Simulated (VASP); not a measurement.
A periodic (110) film of InP (zinc blende) (a strained bulk cell without vacuum) under uniaxial in-plane strain along [001], the other in-plane axis held at its unstrained length, normal axis and ions relaxed with LDA. Gaps from LDA in VASP (PAW), over mesh and path in the film cell's folded zone.

Unless said otherwise, spin-orbit coupling is left out, though it shifts the bands of the heavy elements here.

```tsv
strain (%)	gap (eV)
-1	0.583
+1	0.543
```

**Question.** Take the line through the two rows and predict the gap at +2 %.

**Answer.** The slope is -0.020 eV per cent, which gives 0.563 + (-0.020)(+2) = 0.52 eV. The run gave 0.48 eV, below the line. Strain of either sign splits the top of the valence band, so the gap has a kink at zero strain, and a line drawn across it is a poor guide to larger strains.

The compound is InP in the zinc blende structure.
